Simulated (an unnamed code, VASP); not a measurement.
One structure in several programs: Cu3Sn (Pmmn, 8 atoms in the cell)

Self-consistent single point.

```yaml
crystal:
  lattice:
    - [4.32369, 0.00000, 0.00000]
    - [0.00000, 5.43252, 0.00000]
    - [0.00000, 0.00000, 4.76457]
  atoms:
    - { symbol: Cu, position: [0.50000, 0.00000, 0.30100] }
    - { symbol: Cu, position: [0.00000, 0.50000, 0.69900] }
    - { symbol: Cu, position: [0.00000, 0.75052, 0.15581] }
    - { symbol: Cu, position: [0.00000, 0.24948, 0.15581] }
    - { symbol: Cu, position: [0.50000, 0.74948, 0.84419] }
    - { symbol: Cu, position: [0.50000, 0.25052, 0.84419] }
    - { symbol: Sn, position: [0.50000, 0.50000, 0.34118] }
    - { symbol: Sn, position: [0.00000, 0.00000, 0.65882] }
```

Shared settings, as the unnamed code writes them: kpoints.mp_grid.grid = 4 3 4; magnetization.spin_orbit = true; scf.occupations.method = fermi_dirac; scf.occupations.width = 0.1 eV. Potentials and cutoffs stand in the table.

| code | model | pressure (GPa) | largest force (eV/Å) | cutoff |
|---|---|---|---|---|
| VASP | PBEsol, spin-orbit coupling, VASP's PBE PAW potentials (set 64) | -3.15 | 0.060 | 300 eV |
| unnamed code | PBEsol with spin-orbit coupling, PAW files made with PBE | -1.96 | 0.059 | default |

Size of the force on each atom (eV/Å): Sizes of forces hide their directions.

```json
[
 {"code": "VASP", "Cu1": "0.024", "Cu2": "0.024", "Cu3": "0.060", "Cu4": "0.060", "Cu5": "0.060", "Cu6": "0.060", "Sn7": "0.002", "Sn8": "0.002"},
 {"code": "unnamed code", "Cu1": "0.032", "Cu2": "0.032", "Cu3": "0.059", "Cu4": "0.059", "Cu5": "0.059", "Cu6": "0.059", "Sn7": "0.001", "Sn8": "0.001"}
]
```

The spread over the programs that give each value: pressure within 1.19 GPa; largest force within 0.001 eV/Å.

The unnamed code's pressure is given at a fixed set of plane waves, as the other plane-wave codes print theirs; with its correction for the finite basis it is -1.84 GPa.

The shared mesh is coarse (it stands for a supercell whose shortest vector is 16 Å), so the values are not converged in it.

VASP's run is marked for a possible Pulay error in its stress at this cutoff; no cutoff test was made.

The starting cell comes from a database of computed structures (which also holds hypothetical and non-ambient phases and stackings), without a prior relaxation at this level.

Keys are those of the unnamed code.
